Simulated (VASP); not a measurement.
An input for the unnamed code (written as the equivalent of a VASP run, and not itself run):

Unnamed-code input:
```yaml
crystal:
  lattice:
    - [1.8734056, -3.2448332, 0.0000000]
    - [1.8734056, 3.2448332, 0.0000000]
    - [0.0000000, 0.0000000, 5.5827800]
  atoms:
    - { symbol: Mn, position: [0.0000000, 0.0000000, 0.5000000], spin: 3.2 }
    - { symbol: Mn, position: [0.0000000, 0.0000000, 0.0000000], spin: 3.2 }
    - { symbol: As, position: [0.3333330, 0.6666670, 0.2500000], spin: -0.1 }
    - { symbol: As, position: [0.6666670, 0.3333330, 0.7500000], spin: -0.1 }
kpoints:
  mp_grid: { grid: [11, 11, 6] }
hamiltonian:
  xc: rpbe
  pseudopotentials: { kind: paw }
magnetization: { spin_polarized: true }
scf:
  occupations: { method: tetrahedron }
  max_iter: 100
output: { forces: true, stress: true, eigenvalues: true }
```

**Question.** Translate this input to VASP (INCAR, KPOINTS, POSCAR, choice of POTCAR).

**Answer.** Several could match; the one computed here: 
KPOINTS:
```
Automatic mesh
0
Gamma
11 11 6
0 0 0
```

**POSCAR**
```
MnAs
1.0
  1.8734056271  -3.2448332164   0.0000000000
  1.8734056271   3.2448332164   0.0000000000
  0.0000000000   0.0000000000   5.5827799573
Mn As
2 2
Cart
  0.0000000000   0.0000000000   2.7913899786
  0.0000000000   0.0000000000   0.0000000000
  1.8734056271   1.0816132354   1.3956949893
  1.8734056271  -1.0816132354   4.1870849680
```

INCAR:
```
ALGO = Normal
EDIFF = 1E-7
ENCUT = 520
GGA = RP
ISIF = 2
ISMEAR = -5
ISPIN = 2
LASPH = .True.
LCHARG = .True.
LEFG = .True.
LMAXMIX = 4
LORBIT = 11
LREAL = .False.
LWAVE = .False.
MAGMOM = 2*3.2 2*-0.1
NEDOS = 601
NELM = 100
PREC = Accurate
SYSTEM = MnAs
```

POTCAR, in this order: Mn_pv As (PBE.64 set). Program: vasp_std.

What does not carry over: each code has its own PAW files, so the cut-off isn't converted (ENCUT is set for VASP's; basis.ecutwfc is left out, and the unnamed code then takes the one that its files recommend); the unnamed code stops its SCF on the density residual and VASP on the energy change (EDIFF); the field gradients of LEFG aren't asked of the other code.

The compound is MnAs in the NiAs type structure. It was relaxed first.
